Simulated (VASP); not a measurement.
# Ba20O in VASP: a series of runs

Ba20O is run at these levels: PBE; tasks: single point.

Program: VASP 6.6.1. These are calculated values, not measurements. Logs are shortened: lines on timing, memory, paths and dates and some standing lists are left out, and cuts for length are marked.

**1. The cell of the first run**

The cell holds a slab with vacuum, 21 atoms: a = 10.040 Å, b = 8.695 Å, c = 25.199 Å, α = 90.00°, β = 90.00°, γ = 54.74°.

**2. Single point, PBE**

Input file INCAR:

```
SYSTEM = Ba20O
  PREC = Accurate
  ENCUT = 520
  EDIFF = 1E-6
  ISMEAR = -1
  SIGMA = 0.05
  LREAL = Auto
  LASPH = .TRUE.
  NELM = 100
  ALGO = Normal
  ISIF = 2
  LWAVE = .FALSE.
  LCHARG = .TRUE.
  GGA = PE
  LELF = .TRUE.
  LVHAR = .TRUE.
  NBANDS = 119
```

Input file KPOINTS:

```
Automatic mesh
0
G
  2 2 1
  0 0 0
```

Input file POSCAR:

```
Ba20O
1.0
   10.0400000000      0.0000000000      0.0000000000
    5.0200000000      7.0993520000      0.0000000000
    0.0000000000      0.0000000000     25.1987040000
Ba O
20 1
Direct
    0.0000000000      0.0000000000      0.0396845806
    0.5000000000      0.0000000000      0.0396845806
   -0.0000016903      0.5000033806      0.0396845806
    0.4999983097      0.5000033806      0.0396845806
   -0.2402694442      0.4817341076      0.1694293484
    0.2440077995      0.5010879866      0.1755447423
   -0.2608824802      0.9759482274      0.1672466965
    0.2853527304      0.9818642603      0.1652227829
   -0.0149451191     -0.0295519929      0.3087619109
    0.4991964290     -0.0111418620      0.3288343718
   -0.0035470629      0.5062574725      0.3107739192
    0.5017541623      0.4784239463      0.3121351003
   -0.2560099727      0.4681554035      0.4631349295
    0.2185232738      0.4773956834      0.4592379037
   -0.2483040135      0.9841179871      0.4524597773
    0.2325770588      1.0018379142      0.4550234012
    0.0362227687      0.0006620323      0.6028127478
    0.4473560531     -0.0008874049      0.6207462098
   -0.0083646825      0.5189206001      0.6023166906
    0.4769316946      0.4878895989      0.6137061652
    0.3336649603      0.8192437845      0.5968957769
```

Potentials or basis: VASP PAW PBE potentials, release 64 (Ba_sv, O).

Started as:

```console
> cat potpaw_PBE.64/Ba_sv/POTCAR potpaw_PBE.64/O/POTCAR > POTCAR
> mpirun -np 1 vasp_std > vasp.out
```

OUTCAR:

```text
SYSTEM = Ba20O
   PREC = Accurate
   ENCUT = 520
   EDIFF = 1E-6
   ISMEAR = -1
   LREAL = Auto
   LASPH = .TRUE.
   NELM = 100
   ISIF = 2
   GGA = PE

 ion  position               nearest neighbor table
   1  0.000  0.000  0.040-   8 4.21   7 4.23   4 4.35   3 4.35   3 4.35   4 4.35   5 4.73
   2  0.500  0.000  0.040-   8 3.88   7 3.94   3 4.35   4 4.35   4 4.35   3 4.35
   3  1.000  0.500  0.040-   5 4.12   6 4.21   2 4.35   1 4.35   1 4.35   2 4.35   7 4.67
   4  0.500  0.500  0.040-   5 4.13   6 4.28   1 4.35   2 4.35   2 4.35   1 4.35   8 4.67
   5  0.760  0.482  0.169-   3 4.12   4 4.13   7 4.18   8 4.21  11 4.35  12 4.44   8 4.50   7 4.52
                             1 4.73
   6  0.244  0.501  0.176-  11 4.20   3 4.21  12 4.24   4 4.28   8 4.30   7 4.32   7 4.40   8 4.44
                             9 4.74
   7  0.739  0.976  0.167-   2 3.94   5 4.18   1 4.23   6 4.32   9 4.32   6 4.40   5 4.52   8 4.53
                             3 4.67  10 4.70
   8  0.285  0.982  0.165-   2 3.88   5 4.21   1 4.21   6 4.30   6 4.44   5 4.50   7 4.53  10 4.66
                             4 4.67   9 4.75
   9  0.985  0.970  0.309-  11 3.97  15 4.28  12 4.28   7 4.32  12 4.43  16 4.54  11 4.73   6 4.74
                             8 4.75
  10  0.499  0.989  0.329-  15 4.00  16 4.12  12 4.29  11 4.31  11 4.44  12 4.44   8 4.66   7 4.70

  11  0.996  0.506  0.311-   9 3.97   6 4.20  14 4.29  10 4.31   5 4.35  10 4.44  13 4.72   9 4.73

  12  0.502  0.478  0.312-   6 4.24   9 4.28  10 4.29   9 4.43   5 4.44  10 4.44  13 4.49  14 4.68

  13  0.744  0.468  0.463-  15 4.17  16 4.19  19 4.47  12 4.49  16 4.52  15 4.54  20 4.59  11 4.72

  14  0.219  0.477  0.459-  16 4.06  19 4.17  15 4.19  11 4.29  15 4.54  16 4.64  12 4.68  20 4.71

  15  0.752  0.984  0.452-  10 4.00  13 4.17  14 4.19   9 4.28  14 4.54  13 4.54
  16  0.233  0.002  0.455-  14 4.06  10 4.12  13 4.19  17 4.22  13 4.52   9 4.54  14 4.64  18 4.69

  17  0.036  0.001  0.603-  21 2.45  20 4.09  18 4.14  16 4.22  19 4.26  19 4.46  20 4.70
  18  0.447  0.999  0.621-  21 2.48  17 4.14  19 4.21  20 4.28  20 4.43  19 4.60  16 4.69
  19  0.992  0.519  0.602-  14 4.17  18 4.21  17 4.26  17 4.46  13 4.47  18 4.60  20 4.73
  20  0.477  0.488  0.614-  21 2.40  17 4.09  18 4.28  18 4.43  13 4.59  17 4.70  14 4.71  19 4.73

  21  0.334  0.819  0.597-  20 2.40  17 2.45  18 2.48

  LATTYP: Found a base centered orthorhombic cell.
 ALAT       =    10.0400000000
 B/A-ratio  =     1.4142135458
 C/A-ratio  =     2.5098310757

  Lattice vectors:

 A1 = (   5.0200000000,  -7.0993520000,   0.0000000000)
 A2 = (   5.0200000000,   7.0993520000,   0.0000000000)
 A3 = (   0.0000000000,   0.0000000000,  25.1987040000)

Analysis of symmetry for initial positions (statically):
=====================================================================
 Subroutine PRICEL returns:
 Original cell was already a primitive cell.

 Routine SETGRP: Setting up the symmetry group for a
 base centered orthorhombic supercell.

 Subroutine GETGRP returns: Found  1 space group operations
 (whereof  1 operations were pure point group operations)
 out of a pool of  8 trial point group operations.

The static configuration has the point symmetry C_1 .

Analysis of symmetry for dynamics (positions and initial velocities):
=====================================================================
 Subroutine PRICEL returns:
 Original cell was already a primitive cell.

 Routine SETGRP: Setting up the symmetry group for a
 base centered orthorhombic supercell.

 Subroutine GETGRP returns: Found  1 space group operations
 (whereof  1 operations were pure point group operations)
 out of a pool of  8 trial point group operations.

The dynamic configuration has the point symmetry C_1 .

 Subroutine INISYM returns: Found  1 space group operations
 (whereof  1 operations are pure point group operations),
 and found     1 'primitive' translations

----------------------------------------------------------------------------------------

                                     Primitive cell

  volume of cell :    1796.1005

  direct lattice vectors                    reciprocal lattice vectors
    10.040000000  0.000000000  0.000000000     0.099601594 -0.070428963  0.000000000
     5.020000000  7.099352000  0.000000000     0.000000000  0.140857926  0.000000000
     0.000000000  0.000000000 25.198704000     0.000000000  0.000000000  0.039684581

  length of vectors
    10.040000000  8.694894986 25.198704000     0.121986541  0.140857926  0.039684581

  position of ions in fractional coordinates (direct lattice)
     0.000000000  0.000000000  0.039684581
     0.500000000  0.000000000  0.039684581
     0.999998310  0.500003381  0.039684581
     0.499998310  0.500003381  0.039684581
     0.759730556  0.481734108  0.169429348
     0.244007799  0.501087987  0.175544742
[... 13 lines left out ...]
     0.476931695  0.487889599  0.613706165
     0.333664960  0.819243785  0.596895777

  ion indices of the primitive-cell ions
   primitive index   ion index
                 1           1
                 2           2
                 3           3
                 4           4
                 5           5
                 6           6
[... 13 lines left out ...]
                20          20
                21          21

----------------------------------------------------------------------------------------

 KPOINTS: Automatic mesh

Automatic generation of k-mesh.
 Grid dimensions read from file:
 generate k-points for:    2    2    1

 Generating k-lattice:

  Cartesian coordinates                     Fractional coordinates (reciprocal lattice)
     0.049800797 -0.035214482  0.000000000     0.500000000  0.000000000  0.000000000
     0.000000000  0.070428963  0.000000000     0.000000000  0.500000000  0.000000000
     0.000000000  0.000000000  0.039684581     0.000000000  0.000000000  1.000000000

  Length of vectors
     0.060993271  0.070428963  0.039684581

  Shift w.r.t. Gamma in fractional coordinates (k-lattice)
     0.000000000  0.000000000  0.000000000

 Subroutine IBZKPT returns following result:
 ===========================================

 Found      4 irreducible k-points:

 Following reciprocal coordinates:
            Coordinates               Weight
  0.000000  0.000000  0.000000      1.000000
  0.500000  0.000000  0.000000      1.000000
  0.500000  0.500000  0.000000      1.000000
  0.000000  0.500000  0.000000      1.000000
   k-points           NKPTS =      4   k-points in BZ     NKDIM =      4   number of bands    NBANDS=    119
   number of dos      NEDOS =    301   number of ions     NIONS =     21
   total plane-waves  NPLWV = ******
   dimension x,y,z NGX =    80 NGY =   70 NGZ =  192
   dimension x,y,z NGXF=   160 NGYF=  140 NGZF=  384
   ions per type =              20   1
   NGX,Y,Z   is equivalent  to a cutoff of  13.25, 13.38, 12.67 a.u.
   NGXF,Y,Z  is equivalent  to a cutoff of  26.49, 26.77, 25.33 a.u.
 SYSTEM =  Ba20O
   PREC   = accura    normal or accurate (medium, high low for compatibility)
   ISTART =      0    job   : 0-new  1-cont  2-samecut
   ICHARG =      2    charge: 1-file 2-atom 10-const
   ISPIN  =      1    spin polarized calculation?
   LNONCOLLINEAR =      F non collinear calculations
   LSORBIT =      F    spin-orbit coupling
   LASPH  =      T    aspherical Exc in radial PAW
   ENCUT  =  520.0 eV  38.22 Ry    6.18 a.u.  18.67 16.17 46.85*2*pi/ulx,y,z
   NELM   =    100;   NELMIN=  2; NELMDL= -5     # of ELM steps
   EDIFF  = 0.1E-05   stopping-criterion for ELM
   LREAL  =      T    real-space projection
   EDIFFG = 0.1E-04   stopping-criterion for IOM
   NSW    =      0    number of steps for IOM
   IBRION =     -1    ionic relax: 0-MD 1-quasi-New 2-CG
   NFREE  =      0    steps in history (QN), initial steepest desc. (CG)
   ISIF   =      2    stress and relaxation
   ISYM   =      2    0-nonsym 1-usesym 2-fastsym
   POTIM  = 0.5000    time-step for ionic-motion
   TEBEG  =    0.0;   TEEND  =   0.0 temperature during run
   PSTRESS=    0.0 pullay stress
   NELECT =     206.0000    total number of electrons
   NUPDOWN=      -1.0000    fix difference up-down
   EMIN   =  10.00;   EMAX   =-10.00  energy-range for DOS
   EFERMI =   0.00;   METHOD = LEGACY
   ISMEAR =    -1;   SIGMA  =   0.05  broadening in eV -4-tet -1-fermi 0-gaus
   EFERMI_NEDOS =   21; number of points for ismear=-14 and -15
   IALGO  =     38    algorithm
   IMIX   =      4    mixing-type and parameters
     AMIX     =   0.40;   BMIX     =  1.00
     AMIX_MAG =   1.60;   BMIX_MAG =  1.00
  volume/ion in A,a.u.               =      85.53       577.18
  Fermi-wavevector in a.u.,A,eV,Ry     =   0.795403  1.503093  8.607935  0.632665
  Thomas-Fermi vector in A             =   1.901724
   LORBIT       =      0    0 simple, 1 ext, 2 COOP (PROOUT), +10 PAW based schemes
   GGA     = PE    functional components
   LHFCALC =     F    Hartree Fock is set to
   AEXX    =    0.0000 exact exchange contribution
   IVDW    =     0    specifies the selected vdW correction
   LEPSILON=     F    determine dielectric tensor
   LRPA    =     F    only Hartree local field effects (RPA)
 non-spin polarized calculation
  energy-cutoff  :      520.00
  volume of cell :     1796.10
 maximum number of plane-waves:     48456
 NGX is ok and might be reduce to    80
   NGX = 37   NGY = 33   NGZ = 93

 number of electron     205.9999997 magnetization

 Free energy of the ion-electron system (eV)
  ---------------------------------------------------
  ext. energy  EPLUGINS =         0.00000000
  ---------------------------------------------------
  free energy    TOTEN  =       -44.20527996 eV

  energy without entropy =      -43.98792251  energy(sigma->0) =      -44.09660123

 E-fermi :   0.5897     XC(G=0):  -5.7899

 val. band max:        0.5703759665   @ k =   0.5000   0.5000   0.0000
 cond. band min:       0.5912526762   @ k =   0.5000   0.0000   0.0000
 fundamental gap:      0.0208767097
 Fermi energy:         0.5896952690

 k-point     1 :       0.0000    0.0000    0.0000
  band No.  band energies     occupation
      1     -28.6991      2.00000
      2     -28.6883      2.00000
      3     -28.6624      2.00000
      4     -28.6400      2.00000
      5     -28.5705      2.00000
      6     -28.4599      2.00000
[... 107 lines left out ...]
    114       1.1884      0.00001
    115       1.2353      0.00000
[... 352 lines left out ...]
    114       1.0805      0.00011
    115       1.0853      0.00010
 [bands above 115 left out]

------------------------ aborting loop because EDIFF is reached ----------------------------------------

  FORCE on cell =-STRESS in cart. coord.  units (eV):
  Direction    XX          YY          ZZ          XY          YZ          ZX
  --------------------------------------------------------------------------------------
  -------------------------------------------------------------------------------------
  Total        1.4102568      3.5280476     -0.3641617     -0.2542846      0.3272186      0.0302553
  in kB        1.2579928      3.1471279     -0.3248436     -0.2268298      0.2918892      0.0269887
  external PRESSURE =       1.3600924 kB  Pullay stress =       0.0000000 kB

 VOLUME and BASIS-vectors are now :
 -----------------------------------------------------------------------------
  energy-cutoff  :      520.00
  volume of cell :     1796.10
      direct lattice vectors                 reciprocal lattice vectors
    10.040000000  0.000000000  0.000000000     0.099601594 -0.070428963  0.000000000
     5.020000000  7.099352000  0.000000000     0.000000000  0.140857926  0.000000000
     0.000000000  0.000000000 25.198704000     0.000000000  0.000000000  0.039684581

 POSITION                                       TOTAL-FORCE (eV/Angst)
 -----------------------------------------------------------------------------------
      0.00000      0.00000      1.00000        -0.003533     -0.012485     -0.104131
      5.02000      0.00000      1.00000         0.037256      0.018963     -0.520771
     12.55000      3.54970      1.00000         0.033747     -0.025075     -0.145289
      7.53000      3.54970      1.00000        -0.058861     -0.017196     -0.108832
     10.04600      3.42000      4.26940        -0.035593     -0.233119      0.230200
      4.96530      3.55740      4.42350         0.103048      0.005298     -0.078089
[... 13 lines left out ...]
      7.23760      3.46370     15.46460         0.226345      0.243307     -0.237125
      7.46260      5.81610     15.04100         0.144169      0.221829      0.356811
 -----------------------------------------------------------------------------------
    total drift:                                0.000447      0.001477      0.005798

  FREE ENERGIE OF THE ION-ELECTRON SYSTEM (eV)
  ---------------------------------------------------
  free  energy   TOTEN  =       -44.2052799559 eV

  energy  without entropy=      -43.9879225067  energy(sigma->0) =      -44.09660123
```

Wall time 36 min (1 thread of Intel Xeon 6975P-C (Granite Rapids), shared host); peak memory 1.9 GiB.

What came out:

- Free energy: -44.2053 eV
- Largest force: 0.777 eV/Å
- Band gap on the k mesh: zero (bands 103 and 104 overlap by 0.33 eV)

Forces in eV/Å, atoms in the order of the input:
```
Ba  -0.004 -0.012 -0.104
Ba   0.037  0.019 -0.521
Ba   0.034 -0.025 -0.145
Ba  -0.059 -0.017 -0.109
Ba  -0.036 -0.233  0.230
Ba   0.103  0.005 -0.078
Ba   0.185  0.179  0.375
Ba  -0.369  0.073  0.558
Ba   0.453  0.293 -0.043
Ba  -0.134 -0.022 -0.526
Ba  -0.345 -0.410  0.148
Ba   0.026  0.125  0.170
Ba   0.081  0.274 -0.110
Ba   0.426  0.065 -0.069
Ba  -0.086 -0.008  0.481
Ba  -0.133 -0.381  0.237
Ba  -0.091 -0.127 -0.162
Ba  -0.250 -0.570 -0.464
Ba  -0.211  0.307  0.013
Ba   0.226  0.243 -0.237
O    0.144  0.222  0.357
```

Levels at points of the mesh, in eV from the Fermi level:
| k point | band 99 | band 100 | band 101 | band 102 | band 103 | band 104 | band 105 | band 106 | band 107 | band 108 |
| --- | --- | --- | --- | --- | --- | --- | --- | --- | --- | --- |
| (0.00, 0.00, 0.00) | -0.50 | -0.41 | -0.40 | -0.32 | -0.25 | -0.20 | -0.13 | 0.09 | 0.24 | 0.29 |
| (0.50, 0.00, 0.00) | -0.22 | -0.21 | -0.16 | -0.12 | -0.04 | 0.00 | 0.11 | 0.14 | 0.18 | 0.21 |
| (0.50, 0.50, 0.00) | -0.24 | -0.18 | -0.16 | -0.09 | -0.02 | 0.03 | 0.12 | 0.14 | 0.19 | 0.21 |
| (0.00, 0.50, 0.00) | -0.26 | -0.19 | 0.01 | 0.06 | 0.12 | 0.14 | 0.16 | 0.28 | 0.28 | 0.34 |

Caveat: the k points lie up to 0.38 Å⁻¹ apart; there is no dipole correction, which matters where the two faces differ; spin-orbit coupling is left out, which moves the levels of the heavy elements.

**3. Single point, PBE**

Input file INCAR:

```
PREC     = Accurate       # precision mode
ENCUT    = 520            # plane-wave cutoff, eV
EDIFF    = 1E-6           # SCF threshold, eV
ISMEAR   = -1             # smearing method
SIGMA    = 0.05           # smearing width, eV
LREAL    = Auto         
LASPH    = True           # aspherical terms in the spheres
NELM     = 60             # most SCF steps
ALGO     = Normal         # electronic algorithm
ISIF     = 2              # what is computed and relaxed
LWAVE    = False          # write WAVECAR
LCHARG   = True           # write CHGCAR
GGA      = PE             # functional
LELF     = True           # ELF
LVHAR    = True         
NBANDS   = 119            # bands
```

Input file KPOINTS:

```
Automatic mesh
0
Gamma
  2 2 1
```

Input file POSCAR:

```
Ba20O
1.0
   10.0400000000      0.0000000000      0.0000000000
    5.0200000000      7.0993520000      0.0000000000
    0.0000000000      0.0000000000     25.1987040000
Ba O
20 1
Direct
    0.0000000000      0.0000000000      0.0396845806
    0.5000000000      0.0000000000      0.0396845806
   -0.0000016903      0.5000033806      0.0396845806
    0.4999983097      0.5000033806      0.0396845806
   -0.2496887138      0.5005527265      0.1729850869
    0.2359612580      0.5145117470      0.1806680217
   -0.2598584019      0.9604538555      0.1715048520
    0.2970554319      0.9851321642      0.1658617046
   -0.0142235308     -0.0110150898      0.3154289205
    0.4907813591     -0.0173396107      0.3248936929
   -0.0199032591      0.5182726536      0.3098572054
    0.4972744447      0.4926224253      0.3183616110
   -0.2436881625      0.4608026197      0.4644405522
    0.2351920403      0.4779027720      0.4617816853
   -0.2540888075      0.9783568979      0.4515946534
    0.2410067629      0.9904565938      0.4601665228
    0.0308188272     -0.0071555827      0.5983482325
    0.4347443763      0.0110291756      0.6213136993
   -0.0251147889      0.5203291793      0.6058684605
    0.4714246146      0.5003977828      0.6142696863
    0.3210087039      0.8434009188      0.6202620579
```

Potentials or basis: VASP PAW PBE potentials, release 64 (Ba_sv, O).

Started as:

```console
> cat potpaw_PBE.64/Ba_sv/POTCAR potpaw_PBE.64/O/POTCAR > POTCAR
> mpirun -np 1 vasp_std > vasp.out
```

It took 80 min on 1 thread of Oxide Virtual Turin-like, shared host; peak memory 2 GiB.

The run converged. Its results:

* Free energy: -44.3479 eV
* Largest force: 0.838 eV/Å
* Band gap on the k mesh: zero (bands 103 and 104 overlap by 0.29 eV)

Forces in eV/Å, atoms in the order of the input:
```
Ba  -0.004 -0.007  0.025
Ba   0.101  0.035 -0.526
Ba   0.032 -0.031 -0.042
Ba  -0.061 -0.023  0.000
Ba  -0.150 -0.565  0.082
Ba   0.237 -0.080 -0.194
Ba   0.370  0.479  0.263
Ba  -0.641  0.201  0.500
Ba   0.304  0.157 -0.177
Ba  -0.046  0.225 -0.322
Ba  -0.100 -0.366  0.325
Ba  -0.074 -0.058  0.063
Ba   0.015  0.219 -0.121
Ba   0.098  0.054 -0.056
Ba  -0.045 -0.047  0.439
Ba   0.077 -0.244 -0.046
Ba  -0.109 -0.040  0.147
Ba   0.510 -0.124 -0.203
Ba  -0.122  0.280 -0.103
Ba   0.248  0.293 -0.053
O   -0.639 -0.360 -0.001
```

Levels at points of the mesh, in eV from the Fermi level:
```
           k point  band 101  band 102  band 103  band 104  band 105  band 106
(0.00, 0.00, 0.00)     -0.39     -0.34     -0.29     -0.20     -0.13      0.13
(0.50, 0.00, 0.00)     -0.12     -0.11     -0.06      0.03      0.10      0.15
(0.50, 0.50, 0.00)     -0.15     -0.10     -0.01      0.00      0.11      0.15
(0.00, 0.50, 0.00)      0.02      0.05      0.10      0.12      0.20      0.27
```

Caveat: the k points lie up to 0.38 Å⁻¹ apart; there is no dipole correction, which matters where the two faces differ; spin-orbit coupling is left out, which moves the levels of the heavy elements.

The gap in the log of VASP goes by the Fermi energy; the results here count the filled bands.